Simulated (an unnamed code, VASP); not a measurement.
**Ru (ladder Ru chain) in two plane-wave programs**

One calculation is typed for both programs; each brings its own data sets. How far apart do they land? Of the first pair: The structure shown is the start of the unnamed-code relaxation below; VASP solves that cell, so the two are compared at the walk's first step.

Method: plane waves, with VASP 6.6.1 beside it; PBE and r2SCAN, in the unnamed code.

### Step 1. Set-up

The cell holds 2 atoms: 2 Ru. Its edges and angles: a = 9.000 Å, b = 7.500 Å, c = 2.857 Å, α = 90.0°, β = 90.0°, γ = 90.0°. Vacuum lies along a and b. The structure's axis is c.

### Step 2. The unnamed code: relaxation, PBE

The unnamed code runs on its default PAW (the set named soft_2) files.

The two programs are compared at the cell with which this relaxation starts, whose forces are those of its first step.

Contents of input.yaml:

```yaml
crystal:
  lattice:
    - [9.0, 0.0, 0.0]
    - [0.0, 7.5, 0.0]
    - [0.0, 0.0, 2.85722]
  atoms:
    - { symbol: Ru, position: [0.364382222, 0.5, 0.0] }
    - { symbol: Ru, position: [0.635617778, 0.5, 0.5] }
kpoints:
  mp_grid: { grid: [1, 1, 28] }
scf:
  occupations: { method: fermi_dirac, width: 0.05 }
hamiltonian:
  xc: pbe
relax:
  cell: { fix: [a, b, alpha, beta, gamma] }
  max_steps: 60
```

Run with:

```bash
> dft run input.yaml --threads 4 --pin off --max-ram 8192MiB --backend cpu --events-out ev --progress --plain --runs-dir out
```

Numbers of over 12 decimals in the logs are rounded to 6 here.

What it wrote:

```text
Engine: dft, x86_64-unknown-linux-gnu
Pseudopotentials: kind: paw
Pseudopotential: Ru, paw, valence charge 16, recommended cutoff 420 eV (normal), Ru.paw
Functional definition: PBE
  parameter kappa = 0.804
  parameter beta = 0.066725
  exchange = pbe_x(kappa = kappa, mu = beta*pi^2/3)
  correlation = pbe_c(beta = beta)
Crystal: 2 atoms, lattice volume = 192.862 Å³
Basis set: ecut = 420 eV, 3771 PW (Γ), exchange–correlation on 128×108×40 points (8 copies of the dense FFT grid, shifted against one another)
Bands: 20, of which v1, the nominal top of the filled ones, is band 16 counted from 1 (15 counted from 0)
Symmetry: 8 space group operations
Space group: Pmma (ITA 51), of the structure as read, at distance tolerance 5.8e-5 Å
k-points: 15 of 28
Non-local potential: Ru, projectors of the file, l = 0: 3, l = 1: 2, l = 2: 2, l = 3: 1
PAW form: soft (Blöchl's): semilocal exchange-correlation on the pseudo side does not see the compensation charge
PAW one-centre angular grid: Ru, 590 points (default); XC on 64 Gauss nodes
Initial density: superposition of atomic densities (neutral atoms: chi_scale 0, normalization atom), corrected by the library's trained network
Initial wavefunctions: pseudopotential atomic-orbital guess
Functional: x = pbe(κ = 0.804, μ = 0.219515), c = pbe(β = 0.066725)
SCF iter   1: F=—  HF=-11748.874925 eV  |F-HF|=—  |Δ(HF+E_count)|=         —  Δρ=9.10e-3  dr2=6.67e-2  ethr=1.77e-3  ⟨swp⟩=5.4  Hψ=1306  notcnv=0
preconditioner: auto → LDOS  [metal: Δε(μ)=0.021 eV  Ē_g=2.095 eV  σ=0.050 eV  W_gap=0.10  n_scr=20 (ndim 8)  ℏωp=10.7 eV  f_vac=0.622  D(μ)=12.86/eV (n_scr^D=146)  β→1.0]
SCF iter   2: F=—  HF=-11748.897532 eV  |F-HF|=—  |Δ(HF+E_count)|=   2.26e-2  Δρ=1.04e-2  dr2=9.79e-2  ethr=2.08e-4  ⟨swp⟩=3.1  Hψ=686  notcnv=0
SCF iter   3: F=—  HF=-11748.878818 eV  |F-HF|=—  |Δ(HF+E_count)|=   1.87e-2  Δρ=1.31e-3  dr2=3.75e-3  ethr=2.08e-4  ⟨swp⟩=2.0  Hψ=323  notcnv=0
SCF iter   4: F=—  HF=-11748.879006 eV  |F-HF|=—  |Δ(HF+E_count)|=   1.88e-4  Δρ=1.45e-3  dr2=2.50e-3  ethr=1.17e-5  ⟨swp⟩=2.3  Hψ=477  notcnv=0
SCF iter   5: F=—  HF=-11748.878690 eV  |F-HF|=—  |Δ(HF+E_count)|=   3.17e-4  Δρ=3.68e-4  dr2=4.33e-4  ethr=7.80e-6  ⟨swp⟩=1.0  Hψ=300  notcnv=0
SCF iter   6: F=—  HF=-11748.878687 eV  |F-HF|=—  |Δ(HF+E_count)|=   2.87e-6  Δρ=1.07e-4  dr2=3.86e-5  ethr=1.35e-6  ⟨swp⟩=2.3  Hψ=400  notcnv=0
SCF iter   7: F=—  HF=-11748.878730 eV  |F-HF|=—  |Δ(HF+E_count)|=   4.30e-5  Δρ=4.41e-5  dr2=4.03e-6  ethr=1.21e-7  ⟨swp⟩=2.0  Hψ=424  notcnv=0
SCF iter   8: F=—  HF=-11748.878731 eV  |F-HF|=—  |Δ(HF+E_count)|=   1.56e-6  Δρ=1.45e-5  dr2=5.70e-7  ethr=1.26e-8  ⟨swp⟩=2.0  Hψ=492  notcnv=0
SCF iter   9: F=-11748.878732 eV  HF=-11748.878732 eV  |F-HF|=3.39e-8  |Δ(HF+E_count)|=   4.44e-7  Δρ=4.04e-6  dr2=3.27e-8  ethr=3.13e-10  ⟨swp⟩=3.0  Hψ=1283  notcnv=0
SCF 1 converged in 9 iterations: F = -11748.878732 eV  dr2 = 3.27e-8
  greatest PAW one-centre occupation: 0.999 electrons in one spin orbital (limit 2), on the Ru atom at site 1 (counted from 0), in its partial waves of l = 0
relax step   1: F+E_penalty+E_count = -11748.87873168 eV  Δ(F+E_penalty+E_count) = +0.000e0 eV  max|allowed force component| = 3.243e0 eV/Å  Δτ_max = 0.0000 Å  P = -5.704 GPa  Ω = 192.862 Å³  fix = [a, b, alpha, beta, gamma]  reactions: a -6.705, b -0.201 GPa  (9 SCF iters, dr2 threshold 1.00e-7 eV, accepted)
[...]
relax step   7: F+E_penalty+E_count = -11750.87402827 eV  Δ(F+E_penalty+E_count) = -5.053e-2 eV  max|allowed force component| = 4.132e-1 eV/Å  Δτ_max = 0.0222 Å  P = +0.437 GPa  Ω = 163.129 Å³  energy of the carried Pulay correction = +1.675e-3 eV  fix = [a, b, alpha, beta, gamma]  reactions: a +0.726, b -0.212 GPa  (8 SCF iters, dr2 threshold 2.00e-7 eV, accepted)
[...]
relax step   8: F+E_penalty+E_count = -11750.88055049 eV  Δ(F+E_penalty+E_count) = -6.522e-3 eV  max|allowed force component| = 5.881e-2 eV/Å  Δτ_max = 0.0139 Å  P = +0.005 GPa  Ω = 163.151 Å³  energy of the carried Pulay correction = +1.674e-3 eV  fix = [a, b, alpha, beta, gamma]  reactions: a +0.001, b -0.213 GPa  (7 SCF iters, dr2 threshold 2.00e-7 eV, accepted)
[...]
relax step   9: F+E_penalty+E_count = -11750.88072677 eV  Δ(F+E_penalty+E_count) = -1.763e-4 eV  max|allowed force component| = 3.162e-2 eV/Å  Δτ_max = 0.0019 Å  P = -0.166 GPa  Ω = 163.523 Å³  energy of the carried Pulay correction = +1.651e-3 eV  fix = [a, b, alpha, beta, gamma]  reactions: a -0.187, b -0.213 GPa  (4 SCF iters, dr2 threshold 2.00e-7 eV, accepted)
[...]
relax step  10: F+E_penalty+E_count = -11750.88078966 eV  Δ(F+E_penalty+E_count) = -6.289e-5 eV  max|allowed force component| = 4.305e-4 eV/Å  Δτ_max = 0.0008 Å  P = -0.112 GPa  Ω = 163.424 Å³  energy of the carried Pulay correction = +1.657e-3 eV  fix = [a, b, alpha, beta, gamma]  reactions: a -0.122, b -0.213 GPa  (4 SCF iters, dr2 threshold 6.25e-8 eV, accepted)
[...]
relax step  11: F+E_penalty+E_count = -11750.87735842 eV  Δ(F+E_penalty+E_count) = +3.431e-3 eV  max|allowed force component| = 8.507e-4 eV/Å  Δτ_max = 0.0000 Å  P = -0.106 GPa  Ω = 163.424 Å³  fix = [a, b, alpha, beta, gamma]  reactions: a -0.113, b -0.212 GPa  stress off target by 7.14e-3 GPa on what of the cell is left free  SCF on the basis re-selected at this cell (its energy is not comparable with the rows above)  (8 SCF iters)
basis re-selected at this cell: Δ(F+E_penalty+E_count) = +3.431e-3 eV, ΔP = +0.006 GPa vs the last step (what re-selecting the basis moved, of the pressure what is left beyond the Pulay correction that the steps carried, after the strain that the cell walked since its last selection, with what the two solves' SCF thresholds leave and, on support functions, any second-order correction that the steps lacked; it is no measure of the basis error at this ecutwfc). The dense FFT grid was sized anew with the basis: this SCF ran on 64×54×18 points, the steps before it on 64×54×20, so part of this shift can come from that change (see relax.cell in the input reference). [rest of the remark cut]
SCF converged after 8 iterations
Free energy (F): -11750.877358 eV
Harris-Foulkes:  -11750.877358 eV  (|F-HF|=7.28e-12)
Internal energy: -11750.822439 eV  (E = F + TS)
E sigma→0 (E₀):  -11750.849899 eV
Entropy (-TS):   -0.054919 eV (-27.460 meV/atom)
Fermi energy:    0.148697 eV
--- Per-component energies (eV) ---
  E_band       = -830.786119
  E_kinetic    = 1029.572550
  E_local      = -10350.303452  (includes V_loc(G=0)·N_el)
  E_nonlocal   = 694.667342
  E_hartree    = 4357.135977
  E_xc         = -375.112557
  E_vxc        = -469.970161  (∫ρ·V_xc dr)
  E_paw        = -6925.032826  (= ΣΔE_a)
  E_vpaw       = -449.024144  (= ΣTr[D̂ρ^β])
  E_aug_tail   = -0.000349  (compensation charges beyond the density's cutoff)
  E_ewald      = -181.749125
  E_smearing   = -0.054919  (= −TS)
  E_closure    = -0.000000  (closes the sum)
  Σ components = -11750.877358   (vs F -11750.877358, Δ=0.00e0)
--- Forces (eV/Å), atoms counted from 1 ---
  atom   1  Ru    -0.00085069     0.00000000    -0.00000000
  atom   2  Ru     0.00085069     0.00000000    -0.00000000
  max |Σ_I F_I| component: 1.08e-19 eV/Å
--- Stress (GPa, compression-positive) ---
       -0.113006      -0.000000       0.000000
       -0.000000      -0.212381      -0.000000
        0.000000      -0.000000       0.007143
  P = ⅓ Tr σ = -0.1061 GPa (-1.061 kbar)
--- Relaxed structure (10 steps of the walk, 9 accepted, 1 SCFs on fresh bases) ---
  F+E_penalty+E_count = -11750.87735842 eV   max|allowed force component| = 8.507e-4 eV/Å   (the final SCF, on the basis selected at the relaxed cell)
  cell:  # Å, volume = 163.4245 Å³
    - [9.0, 0.0, 0.0]
    - [0.0, 7.5, 0.0]
    - [0.0, 0.0, 2.421103]
  atoms:
    - { symbol: Ru, position: [0.382239, 0.5, 0.0] }
    - { symbol: Ru, position: [0.617761, 0.5, 0.500000] }
```

Wall time 13 s (4 threads of Intel Xeon 6975P-C (Granite Rapids), shared host).

The column dr2 measures how far the density is from self-consistency, as an energy; F and HF (Harris–Foulkes) agree once it is small.

### Step 3. VASP: single point, PBE, start cell, pair 1

The same cell, functional, mesh and smearing now go to VASP, with its own data sets.

Lines of VASP's logs that name or quote its potential files are left out.

Contents of INCAR:

```
SYSTEM = Ru
PREC = Accurate
ENCUT = 400
EDIFF = 1E-06
NELM = 120
ISMEAR = -1
SIGMA = 0.05
LREAL = .FALSE.
ALGO = Normal
GGA = PE
NBANDS = 20
LASPH = .TRUE.
LORBIT = 11
LWAVE = .FALSE.
LCHARG = .FALSE.
ISIF = 2
GGA_COMPAT = .FALSE.
KPAR = 2
```

Contents of POSCAR:

```
Ru
1.0
    9.0000000000      0.0000000000      0.0000000000
    0.0000000000      7.5000000000      0.0000000000
    0.0000000000      0.0000000000      2.8572200000
Ru
2
Direct
    0.3643822222      0.5000000000      0.0000000000
    0.6356177778      0.5000000000      0.5000000000
```

Contents of KPOINTS:

```
Automatic mesh
0
Gamma
1 1 28
0 0 0
```

The projector-augmented-wave data sets are Ru_pv (PBE family, release 64).

Run with:

```bash
> mpirun -np 2 vasp_std
```

What it wrote:

```text
[banner, memory and clock lines left out]
running    2 mpi-ranks, on    1 nodes
 distrk:  each k-point on    1 cores,    2 groups
 distr:  one band on    1 cores,    1 groups

 POSCAR found type information on POSCAR Ru
 POSCAR found :  1 types and       2 ions
 LDA part: xc-table for (Slater+PW92), standard interpolation
 POSCAR, INCAR and KPOINTS ok, starting setup
 FFT: planning ... GRIDC
 FFT: planning ... GRID_SOFT
 FFT: planning ... GRID
 WAVECAR not read
 entering main loop
       N       E                     dE             d eps       ncg     rms          rms(c)
DAV:   1     0.124981540931E+03    0.12498E+03   -0.14340E+04   840   0.913E+02
DAV:   2    -0.561991892627E+01   -0.13060E+03   -0.12672E+03   752   0.241E+02
DAV:   3    -0.106395082691E+02   -0.50196E+01   -0.44984E+01   708   0.375E+01
DAV:   4    -0.107770001096E+02   -0.13749E+00   -0.13645E+00   716   0.577E+00
DAV:   5    -0.107816292588E+02   -0.46291E-02   -0.46281E-02   744   0.902E-01    0.525E+00
DAV:   6    -0.100715143748E+02    0.71011E+00   -0.21937E+00   608   0.108E+01    0.193E+00
DAV:   7    -0.999663794976E+01    0.74876E-01   -0.21250E-01   608   0.258E+00    0.869E-01
DAV:   8    -0.998176917808E+01    0.14869E-01   -0.22627E-02   644   0.107E+00    0.369E-01
DAV:   9    -0.997833443651E+01    0.34347E-02   -0.56094E-03   660   0.656E-01    0.133E-01
DAV:  10    -0.997967251258E+01   -0.13381E-02   -0.15476E-03   600   0.251E-01    0.963E-02
DAV:  11    -0.998049754235E+01   -0.82503E-03   -0.28118E-04   612   0.833E-02    0.363E-02
DAV:  12    -0.998134407414E+01   -0.84653E-03   -0.35898E-04   600   0.935E-02    0.280E-02
DAV:  13    -0.998173946691E+01   -0.39539E-03   -0.93969E-05   628   0.663E-02    0.993E-03
DAV:  14    -0.998178064011E+01   -0.41173E-04   -0.10092E-05   644   0.200E-02    0.511E-03
DAV:  15    -0.998178361418E+01   -0.29741E-05   -0.49704E-06   552   0.186E-02    0.209E-03
DAV:  16    -0.998178465743E+01   -0.10433E-05   -0.50413E-07   472   0.510E-03    0.741E-04
DAV:  17    -0.998178486483E+01   -0.20740E-06   -0.16297E-07   360   0.265E-03
   1 F= -.99817849E+01 E0= -.99274218E+01  d E =-.108726E+00
```

From OUTCAR (step 3):

```text
ion  position               nearest neighbor table
   1  0.364  0.500  0.000-   2 2.83   2 2.83
   2  0.636  0.500  0.500-   1 2.83   1 2.83

  LATTYP: Found a simple orthorhombic cell.
 ALAT       =     2.8572200000
 B/A-ratio  =     2.6249291269
 C/A-ratio  =     3.1499149523

 Subroutine GETGRP returns: Found  8 space group operations
 (whereof  4 operations were pure point group operations)

The static configuration has the point symmetry C_2v.
 The point group associated with its full space group is D_2h.

 Found     15 irreducible k-points:

   k-points           NKPTS =     15   k-points in BZ     NKDIM =     15   number of bands    NBANDS=     20

   dimension x,y,z NGX =    60 NGY =   50 NGZ =   20
   dimension x,y,z NGXF=   120 NGYF=  100 NGZF=   40

   ENCUT  =  400.0 eV  29.40 Ry    5.42 a.u.  14.68 12.23  4.66*2*pi/ulx,y,z

   NELECT =      28.0000    total number of electrons

 k-points in reciprocal lattice and weights: Automatic mesh
   0.00000000  0.00000000  0.00000000       0.036
   0.00000000  0.00000000  0.03571429       0.071
   0.00000000  0.00000000  0.07142857       0.071
   0.00000000  0.00000000  0.10714286       0.071
   0.00000000  0.00000000  0.14285714       0.071
   0.00000000  0.00000000  0.17857143       0.071
   0.00000000  0.00000000  0.21428571       0.071
   0.00000000  0.00000000  0.25000000       0.071
   0.00000000  0.00000000  0.28571429       0.071
[...]
0.00000000  0.00000000  0.46428571       0.071
   0.00000000  0.00000000  0.50000000       0.036

 average (electrostatic) potential at core
       1 -81.1697       2 -81.1697

 E-fermi :  -2.1214

 k-point     1 :       0.0000    0.0000    0.0000
  band No.  band energies     occupation
    ...
     10      -3.4958      2.00000
     11      -3.0165      2.00000
     12      -2.6241      1.99991
     13      -2.3831      1.98939
     14      -2.2657      1.89438
     15      -1.7900      0.00264
     16      -1.5946      0.00005
     17      -1.5076      0.00001
     18      -1.0927      0.00000
     19       0.0924      0.00000
    ...

 k-point     2 :       0.0000    0.0000    0.0357
  band No.  band energies     occupation
    ...
     10      -3.4885      2.00000
     11      -3.0062      2.00000
     12      -2.6895      1.99998
     13      -2.3655      1.98494
     14      -2.2813      1.92157
     15      -1.8029      0.00342
     16      -1.5620      0.00003
     17      -1.5404      0.00002
     18      -1.1766      0.00000
     19       0.1840      0.00000
    ...

 k-point     3 :       0.0000    0.0000    0.0714
  band No.  band energies     occupation
    ...
     10      -3.4671      2.00000
     11      -2.9756      2.00000
     12      -2.8403      2.00000
     13      -2.3344      1.97213
     14      -2.3319      1.97073
     15      -1.8347      0.00645
     16      -1.7053      0.00049
     17      -1.4001      0.00000
     18      -1.3719      0.00000
     19       0.4058      0.00000
    ...

  Total       -8.2657215     -0.4212074    -12.4613241      0.0000000      0.0000000      0.0000000
  in kB      -68.6663394     -3.4991219   -103.5207288      0.0000000      0.0000000      0.0000000
  external PRESSURE =     -58.5620634 kB  Pullay stress =       0.0000000 kB

  energy-cutoff  :      400.00
  volume of cell :      192.86
      direct lattice vectors                 reciprocal lattice vectors
     9.000000000  0.000000000  0.000000000     0.111111111  0.000000000  0.000000000
     0.000000000  7.500000000  0.000000000     0.000000000  0.133333333  0.000000000
     0.000000000  0.000000000  2.857220000     0.000000000  0.000000000  0.349990550

 POSITION                                       TOTAL-FORCE (eV/Angst)
 -----------------------------------------------------------------------------------
      3.27944      3.75000      0.00000         3.245935      0.000000      0.000000
      5.72056      3.75000      1.42861        -3.245935      0.000000      0.000000
 -----------------------------------------------------------------------------------
    total drift:                                0.000000     -0.000000     -0.000000

  FREE ENERGIE OF THE ION-ELECTRON SYSTEM (eV)
  ---------------------------------------------------
  free  energy   TOTEN  =        -9.9817848648 eV

  energy  without entropy=       -9.8730587536  energy(sigma->0) =       -9.92742181

 total charge
# of ion       s       p       d       tot
------------------------------------------
    1        0.282   6.034   5.943  12.259
    2        0.282   6.034   5.943  12.259
--------------------------------------------------
tot          0.564  12.068  11.886  24.518

[... 3 further parts left out ...]
```

### Step 4. Comparison

Known differences besides the potentials themselves: the data sets hold 32 valence electrons in the unnamed code (on its default PAW (the set named soft_2) files) and 28 in VASP; the cutoff is 420 eV in the unnamed code and 400 eV in VASP. Total energies have different zeros and are not compared.

Forces (eV/Å; atoms numbered as in POSCAR):

```csv
atom,"unnamed code x, y, z","VASP x, y, z"
Ru1,"3.243, 0.000, 0.000","3.246, 0.000, 0.000"
Ru2,"-3.243, 0.000, 0.000","-3.246, 0.000, 0.000"
```

The forces differ by 1.5 meV/Å r.m.s., which is 0.1 % of the r.m.s. force of 1.874 eV/Å (both taken over all components).

### Step 5. The unnamed code: relaxation, PBE

This run makes the geometry at which the two programs are then compared. The cell compared in this pair holds 163.42 Å³, against 192.86 Å³ for the pair before.

The structure compared here is the end of the unnamed-code relaxation.

This is the run of step 2 again, met here at its other cell.

### Step 6. VASP: single point, PBE, cell relaxed in part, pair 2

The same cell, functional, mesh and smearing now go to VASP, with its own data sets.

INCAR, as its differences from that of step 3:

```diff
@@ -2,3 +2,3 @@
 PREC = Accurate
-ENCUT = 400
+ENCUT = 500
 EDIFF = 1E-06
```

Contents of POSCAR:

```
Ru
1.0
    9.0000000000      0.0000000000      0.0000000000
    0.0000000000      7.5000000000      0.0000000000
    0.0000000000      0.0000000000      2.4211034124
Ru
2
Direct
    0.3822391228      0.5000000000      0.0000000000
    0.6177608772      0.5000000000      0.5000000000
```

KPOINTS is that of step 3.

Run with:

```bash
> mpirun -np 2 vasp_std
```

What it wrote:

```text
[... set-up lines as in an earlier step ...]
 entering main loop
       N       E                     dE             d eps       ncg     rms          rms(c)
DAV:   1     0.171343865175E+03    0.17134E+03   -0.16073E+04   824   0.112E+03
DAV:   2    -0.757582823158E+01   -0.17892E+03   -0.17348E+03   736   0.288E+02
DAV:   3    -0.128019487159E+02   -0.52261E+01   -0.49895E+01   740   0.455E+01
DAV:   4    -0.128939698565E+02   -0.92021E-01   -0.91903E-01   800   0.530E+00
[...]
DAV:  14    -0.119793070636E+02   -0.59787E-05   -0.83857E-06   600   0.230E-02    0.292E-03
DAV:  15    -0.119793081852E+02   -0.11216E-05   -0.15332E-06   544   0.846E-03    0.144E-03
DAV:  16    -0.119793089515E+02   -0.76633E-06   -0.37355E-07   440   0.480E-03
   1 F= -.11979309E+02 E0= -.11951918E+02  d E =-.547823E-01
```

From OUTCAR (step 6):

```text
  Total       -0.0817471     -0.2330171      0.1018735      0.0000000      0.0000000      0.0000000
  in kB       -0.8014308     -2.2844484      0.9987456      0.0000000      0.0000000      0.0000000
  external PRESSURE =      -0.6957112 kB  Pullay stress =       0.0000000 kB

 POSITION                                       TOTAL-FORCE (eV/Angst)
 -----------------------------------------------------------------------------------
      3.44015      3.75000      0.00000        -0.025750      0.000000      0.000000
      5.55985      3.75000      1.21055         0.025750      0.000000      0.000000
 -----------------------------------------------------------------------------------
    total drift:                                0.000000      0.000000     -0.000000

  FREE ENERGIE OF THE ION-ELECTRON SYSTEM (eV)
  ---------------------------------------------------
  free  energy   TOTEN  =       -11.9793089515 eV

  energy  without entropy=      -11.9245266132  energy(sigma->0) =      -11.95191778

[... 1 part as in an earlier step ...]

[... 2 further parts left out ...]
[key lines of the parts left out:]
E-fermi :  -1.6273
```

### Step 7. Differences

What differs besides the data sets and the points named for the pairs above, as far as they apply: the data sets hold 32 valence electrons in the unnamed code (on its default PAW (the set named soft_2) files) and 28 in VASP; the cutoff is 420 eV in the unnamed code and 500 eV in VASP; the unnamed code's pressure holds a Pulay correction, VASP's none. Total energies have different zeros and are not compared.

Compared:

```csv
quantity,unnamed code,VASP,difference
pressure (GPa),-0.11,-0.07,-0.04
```

The largest component of a force difference here is 25 meV/Å.

### Step 8. Other set-ups

Further runs change the set-up of one program: the unnamed code's method, potentials or start, or VASP's data sets, cutoff or form of LDA. The table gives the unnamed code less VASP for each quantity, since a change that brings one quantity closer may part another.

```csv
run,r.m.s. force difference (meV/Å),pressure (GPa)
as above,14,-0.037
VASP with the data sets Ru_sv and a cutoff of 600 eV,9.4,0.063
```

(Continued in part 2 of 2.)

[Lines on the potential files, build, host, timing and source positions are cut from VASP's logs without a mark.]

[Logs are printed without paths, hosts, clocks, repeated set-up lines and the standing remarks that a program may print on its own settings, such as how far it seeks lower states.]

[Hosts, paths, dates, database ids (printed as entryN), source tags and the programs' standing remarks are cut or masked in the printed files.]

[VASP runs that did not converge can be left out without a line of their own.]
